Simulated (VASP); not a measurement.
# B16H4CN16 in VASP: notebook

The runs below take B16H4CN16 through single point, with PBE+D3(BJ).

All numbers are computed with VASP 6.6.1; they aren't measurements. Logs are shortened: lines on timing, memory, paths and dates and some standing lists are left out, and cuts for length are marked.

### 1 The slab as given

The cell holds a slab with vacuum, 37 atoms: a = 10.040 Å, b = 10.040 Å, c = 12.000 Å, α = 90.00°, β = 90.00°, γ = 120.00°.

The cell was built by a generator and needn't be a form met in nature.

### 2 Single point, PBE+D3(BJ)

INCAR

```
SYSTEM = B16H4CN16
ALGO = Normal
EDIFF = 1E-6
ENCUT = 520
GGA = PE
ISIF = 2
ISMEAR = -1
IVDW = 12
LASPH = .True.
LCHARG = .False.
LREAL = Auto
LWAVE = .False.
NBANDS = 92
NELM = 100
PREC = Accurate
SIGMA = 0.05
```

KPOINTS

```
k-points
0
Gamma
  1 1 1
  0 0 0
```

POSCAR

```
B16H4CN16
1.0
   10.0400000000      0.0000000000      0.0000000000
   -5.0200000000      8.6948950000      0.0000000000
    0.0000000000      0.0000000000     12.0000000000
B N C H
16 16 1 4
Direct
    0.0002726912     -0.0000520318      0.0682362192
    0.0002927703      0.2498426899      0.0687891654
    0.0003205168      0.4999121521      0.0704456714
    0.0003083923      0.7499414241      0.0700367816
    0.2503149945     -0.0000692223      0.0700065047
    0.2502984419      0.2499017998      0.0697963340
    0.2503161982      0.4998995153      0.0704754223
    0.2503258474      0.7499216434      0.0706513782
    0.5003455092     -0.0000680442      0.0704024316
    0.5003238358      0.2499253497      0.0705486439
    0.5003292520      0.4999204949      0.0706739975
    0.5003420961      0.7499320584      0.0705446799
    0.7504129315     -0.0000123963      0.0688235216
    0.7503292586      0.2499151257      0.0700830900
    0.7503281801      0.4999266843      0.0705776283
    0.7503695343      0.7499492176      0.0698323823
    0.1669653104      0.0832396679      0.0691561019
    0.1669680731      0.3332294582      0.0697456348
    0.1669925811      0.5832497833      0.0706428512
    0.1669872774      0.8332612935      0.0703464523
    0.4169875802      0.0832525016      0.0704801999
    0.4169757184      0.3332471047      0.0705358610
    0.4169961513      0.5832595957      0.0707501588
    0.4170006009      0.8332579573      0.0706427306
    0.6670097017      0.0832552732      0.0698243934
    0.6669948951      0.3332548719      0.0705991245
    0.6670021067      0.5832717740      0.0705684727
    0.6670323912      0.8332930056      0.0699253389
    0.9169864501      0.0832677044      0.0671318748
    0.9170012678      0.3332359854      0.0699152977
    0.9169966965      0.5832630742      0.0705244603
    0.9170044068      0.8332853117      0.0690972224
    0.9547036202      0.0476666343      0.3506645948
    1.0419389733      0.0262770182      0.3134862087
    0.9797838652      0.1638728518      0.3288507741
    0.8411301468     -0.0362581940      0.3182878373
    0.9560898355      0.0367170667      0.4413994578
```

Potentials or basis: VASP PAW PBE potentials, release 64 (B, N, C, H).

Started as:

```bash
> cat potpaw_PBE.64/B/POTCAR potpaw_PBE.64/N/POTCAR potpaw_PBE.64/C/POTCAR potpaw_PBE.64/H/POTCAR > POTCAR
> mpirun -np 1 vasp_gam > vasp.out
```

OUTCAR:

```text
SYSTEM = B16H4CN16
   EDIFF = 1E-6
   ENCUT = 520
   GGA = PE
   ISIF = 2
   ISMEAR = -1
   IVDW = 12
   LASPH = .True.
   LREAL = Auto
   NELM = 100
   PREC = Accurate
 IVDW          = 12

 ion  position               nearest neighbor table
   1  0.000  1.000  0.068-  29 1.45  32 1.45  17 1.45
   2  0.000  0.250  0.069-  29 1.45  18 1.45  30 1.45
   3  0.000  0.500  0.070-  19 1.45  31 1.45  30 1.45
   4  0.000  0.750  0.070-  32 1.45  20 1.45  31 1.45
   5  0.250  1.000  0.070-  17 1.45  20 1.45  21 1.45
   6  0.250  0.250  0.070-  18 1.45  17 1.45  22 1.45
[... 24 lines left out ...]
  31  0.917  0.583  0.071-  15 1.45   3 1.45   4 1.45
  32  0.917  0.833  0.069-  16 1.45   4 1.45   1 1.45
  33  0.955  0.048  0.351-  37 1.10  35 1.10  34 1.10  36 1.10
  34  0.042  0.026  0.313-  33 1.10
  35  0.980  0.164  0.329-  33 1.10
  36  0.841  0.964  0.318-  33 1.10
  37  0.956  0.037  0.441-  33 1.10

  LATTYP: Found a hexagonal cell.
 ALAT       =    10.0400000000
 C/A-ratio  =     1.1952191235

  Lattice vectors:

 A1 = (  10.0400000000,   0.0000000000,   0.0000000000)
 A2 = (  -5.0200000000,   8.6948950000,   0.0000000000)
 A3 = (   0.0000000000,   0.0000000000,  12.0000000000)

Analysis of symmetry for initial positions (statically):
=====================================================================
 Subroutine PRICEL returns:
 Original cell was already a primitive cell.

 Routine SETGRP: Setting up the symmetry group for a
 hexagonal supercell.

 Subroutine GETGRP returns: Found  1 space group operations
 (whereof  1 operations were pure point group operations)
 out of a pool of 24 trial point group operations.

The static configuration has the point symmetry C_1 .

Analysis of symmetry for dynamics (positions and initial velocities):
=====================================================================
 Subroutine PRICEL returns:
 Original cell was already a primitive cell.

 Routine SETGRP: Setting up the symmetry group for a
 hexagonal supercell.

 Subroutine GETGRP returns: Found  1 space group operations
 (whereof  1 operations were pure point group operations)
 out of a pool of 24 trial point group operations.

The dynamic configuration has the point symmetry C_1 .

 Subroutine INISYM returns: Found  1 space group operations
 (whereof  1 operations are pure point group operations),
 and found     1 'primitive' translations

----------------------------------------------------------------------------------------

                                     Primitive cell

  volume of cell :    1047.5609

  direct lattice vectors                    reciprocal lattice vectors
    10.040000000  0.000000000  0.000000000     0.099601594  0.057505007  0.000000000
    -5.020000000  8.694895000  0.000000000     0.000000000  0.115010014  0.000000000
     0.000000000  0.000000000 12.000000000     0.000000000  0.000000000  0.083333333

  length of vectors
    10.040000000 10.039999953 12.000000000     0.115010014  0.115010014  0.083333333

  position of ions in fractional coordinates (direct lattice)
     0.000272691  0.999947968  0.068236219
     0.000292770  0.249842690  0.068789165
     0.000320517  0.499912152  0.070445671
     0.000308392  0.749941424  0.070036782
     0.250314995  0.999930778  0.070006505
     0.250298442  0.249901800  0.069796334
[... 29 lines left out ...]
     0.841130147  0.963741806  0.318287837
     0.956089836  0.036717067  0.441399458

  ion indices of the primitive-cell ions
   primitive index   ion index
                 1           1
                 2           2
                 3           3
                 4           4
                 5           5
                 6           6
[... 29 lines left out ...]
                36          36
                37          37

----------------------------------------------------------------------------------------

 KPOINTS: k-points

Automatic generation of k-mesh.
 Grid dimensions read from file:
 generate k-points for:    1    1    1

 Generating k-lattice:

  Cartesian coordinates                     Fractional coordinates (reciprocal lattice)
     0.099601594  0.057505007  0.000000000     1.000000000  0.000000000  0.000000000
     0.000000000  0.115010014  0.000000000     0.000000000  1.000000000  0.000000000
     0.000000000  0.000000000  0.083333333     0.000000000  0.000000000  1.000000000

  Length of vectors
     0.115010014  0.115010014  0.083333333

  Shift w.r.t. Gamma in fractional coordinates (k-lattice)
     0.000000000  0.000000000  0.000000000

 Subroutine IBZKPT returns following result:
 ===========================================

 Found      1 irreducible k-points:

 Following reciprocal coordinates:
            Coordinates               Weight
  0.000000  0.000000  0.000000      1.000000
   k-points           NKPTS =      1   k-points in BZ     NKDIM =      1   number of bands    NBANDS=     92
   number of dos      NEDOS =    301   number of ions     NIONS =     37
   total plane-waves  NPLWV = 576000
   dimension x,y,z NGX =    80 NGY =   80 NGZ =   90
   dimension x,y,z NGXF=   160 NGYF=  160 NGZF=  180
   ions per type =              16  16   1   4
   NGX,Y,Z   is equivalent  to a cutoff of  13.25, 13.25, 12.47 a.u.
   NGXF,Y,Z  is equivalent  to a cutoff of  26.49, 26.49, 24.94 a.u.
 SYSTEM =  B16H4CN16
   PREC   = accura    normal or accurate (medium, high low for compatibility)
   ISTART =      0    job   : 0-new  1-cont  2-samecut
   ICHARG =      2    charge: 1-file 2-atom 10-const
   ISPIN  =      1    spin polarized calculation?
   LNONCOLLINEAR =      F non collinear calculations
   LSORBIT =      F    spin-orbit coupling
   LASPH  =      T    aspherical Exc in radial PAW
   ENCUT  =  520.0 eV  38.22 Ry    6.18 a.u.  18.67 18.67 22.31*2*pi/ulx,y,z
   NELM   =    100;   NELMIN=  2; NELMDL= -5     # of ELM steps
   EDIFF  = 0.1E-05   stopping-criterion for ELM
   LREAL  =      T    real-space projection
   EDIFFG = 0.1E-04   stopping-criterion for IOM
   NSW    =      0    number of steps for IOM
   IBRION =     -1    ionic relax: 0-MD 1-quasi-New 2-CG
   NFREE  =      0    steps in history (QN), initial steepest desc. (CG)
   ISIF   =      2    stress and relaxation
   ISYM   =      2    0-nonsym 1-usesym 2-fastsym
   POTIM  = 0.5000    time-step for ionic-motion
   TEBEG  =    0.0;   TEEND  =   0.0 temperature during run
   PSTRESS=    0.0 pullay stress
   NELECT =     136.0000    total number of electrons
   NUPDOWN=      -1.0000    fix difference up-down
   EMIN   =  10.00;   EMAX   =-10.00  energy-range for DOS
   EFERMI =   0.00;   METHOD = LEGACY
   ISMEAR =    -1;   SIGMA  =   0.05  broadening in eV -4-tet -1-fermi 0-gaus
   EFERMI_NEDOS =   21; number of points for ismear=-14 and -15
   IALGO  =     38    algorithm
   IMIX   =      4    mixing-type and parameters
     AMIX     =   0.40;   BMIX     =  1.00
     AMIX_MAG =   1.60;   BMIX_MAG =  1.00
  volume/ion in A,a.u.               =      28.31       191.06
  Fermi-wavevector in a.u.,A,eV,Ry     =   0.828949  1.566487  9.349341  0.687157
  Thomas-Fermi vector in A             =   1.941413
   LORBIT       =      0    0 simple, 1 ext, 2 COOP (PROOUT), +10 PAW based schemes
   GGA     = PE    functional components
   LHFCALC =     F    Hartree Fock is set to
   AEXX    =    0.0000 exact exchange contribution
   IVDW    =    12    specifies the selected vdW correction
   LEPSILON=     F    determine dielectric tensor
   LRPA    =     F    only Hartree local field effects (RPA)
 non-spin polarized calculation
  energy-cutoff  :      520.00
  volume of cell :     1047.56
 maximum number of plane-waves:     14138
 NGX is ok and might be reduce to    80
   NGX = 37   NGY = 37   NGZ = 45

 number of electron     136.0000002 magnetization

 Free energy of the ion-electron system (eV)
  ---------------------------------------------------
  ext. energy  EPLUGINS =         0.00000000
  ---------------------------------------------------
  free energy    TOTEN  =      -305.36639062 eV

  energy without entropy =     -305.36639062  energy(sigma->0) =     -305.36639062

 E-fermi :  -3.1114     XC(G=0):  -3.8583

 val. band max:       -4.3538909918   @ k =   0.0000   0.0000   0.0000
 cond. band min:       1.1017472093   @ k =   0.0000   0.0000   0.0000
 fundamental gap:      5.4556382012
 Fermi energy:        -3.1113864632

 k-point     1 :       0.0000    0.0000    0.0000
  band No.  band energies     occupation
      1     -21.0816      2.00000
      2     -19.9361      2.00000
      3     -19.9354      2.00000
      4     -19.9352      2.00000
      5     -19.9345      2.00000
      6     -19.9343      2.00000
[... 72 lines left out ...]
     79       2.3063      0.00000
     80       2.7822      0.00000
 [bands above 80 left out]

------------------------ aborting loop because EDIFF is reached ----------------------------------------

 Edisp (eV)   -2.65593

 E8    (eV) :    -0.8322

  FORCE on cell =-STRESS in cart. coord.  units (eV):
  Direction    XX          YY          ZZ          XY          YZ          ZX
  --------------------------------------------------------------------------------------
  -------------------------------------------------------------------------------------
  Total      -1.23099    -1.23351    -0.36668    -0.00323    -0.00404    -0.00102
  in kB      -1.88271    -1.88658    -0.56081    -0.00494    -0.00618    -0.00156
  external pressure =       -1.44 kB  Pullay stress =        0.00 kB

 VOLUME and BASIS-vectors are now :
 -----------------------------------------------------------------------------
  energy-cutoff  :      520.00
  volume of cell :     1047.56
      direct lattice vectors                 reciprocal lattice vectors
    10.040000000  0.000000000  0.000000000     0.099601594  0.057505007  0.000000000
    -5.020000000  8.694895000  0.000000000     0.000000000  0.115010014  0.000000000
     0.000000000  0.000000000 12.000000000     0.000000000  0.000000000  0.083333333

 POSITION                                       TOTAL-FORCE (eV/Angst)
 -----------------------------------------------------------------------------------
     -5.01700      8.69444      0.81883         0.000886      0.000064      0.004081
     -1.25127      2.17236      0.82547         0.000002      0.001208     -0.002651
     -2.50634      4.34668      0.84535        -0.001471      0.000375     -0.000529
     -3.76161      6.52066      0.84044        -0.001815      0.000002     -0.000723
     -2.50649      8.69429      0.84008        -0.001839     -0.000238     -0.000736
      1.25849      2.17287      0.83756        -0.001053      0.000282     -0.000587
[... 29 lines left out ...]
      3.60696      8.37963      3.81945        -0.005630     -0.010695     -0.001127
      9.41482      0.31925      5.29679        -0.002018      0.001347      0.022098
 -----------------------------------------------------------------------------------
    total drift:                               -0.036297      0.000793     -0.005199

  FREE ENERGIE OF THE ION-ELECTRON SYSTEM (eV)
  ---------------------------------------------------
  free  energy   TOTEN  =      -308.0223190626 eV

  energy  without entropy=     -308.0223190625  energy(sigma->0) =     -308.02231906
```

Wall time 4.7 min (1 thread of Intel Xeon Platinum 8375C at 2.90GHz (Ice Lake), shared host); peak memory 1 GiB.

What came out:

* Free energy: -308.0223 eV
* Largest force: 0.024 eV/Å
* Band gap on the k mesh: 5.46 eV, direct
* Dispersion energy per atom: -0.072 eV

Forces on the atoms (eV/Å):
```
B    0.001  0.000  0.004
B    0.000  0.001 -0.003
B   -0.001  0.000 -0.001
B   -0.002  0.000 -0.001
B   -0.002  0.000 -0.001
B   -0.001  0.000 -0.001
B   -0.002  0.000  0.000
B   -0.001  0.000 -0.001
B   -0.002  0.000 -0.001
B   -0.002  0.000 -0.001
B   -0.002  0.000 -0.001
B   -0.001  0.001 -0.001
B   -0.001  0.000 -0.003
B   -0.001  0.000  0.000
B   -0.001  0.000  0.000
B   -0.001  0.000 -0.001
N    0.001  0.000  0.000
N    0.001  0.000 -0.001
N    0.001  0.000  0.000
N    0.001  0.000  0.000
N    0.001  0.000  0.000
N    0.001  0.000  0.000
N    0.001  0.000 -0.001
N    0.001  0.000  0.000
N    0.001  0.000  0.000
N    0.001  0.000  0.000
N    0.001  0.000  0.000
N    0.001  0.000 -0.001
N    0.001 -0.001 -0.001
N    0.000  0.000 -0.001
N    0.001  0.000  0.000
N    0.000 -0.001  0.000
C    0.005 -0.016  0.002
H    0.013 -0.001 -0.006
H   -0.006  0.023 -0.002
H   -0.006 -0.011 -0.001
H   -0.002  0.001  0.022
```

Levels at points of the mesh, in eV from the valence-band top:
```
           k point  band 65  band 66  band 67  band 68  band 69  band 70  band 71  band 72
(0.00, 0.00, 0.00)    -0.21     0.00     0.00     0.00     5.46     5.68     5.68     5.68
```

Expect the measured gap to be larger: semilocal functionals such as PBE lack the derivative discontinuity.

(Continued in part 2 of 2.)
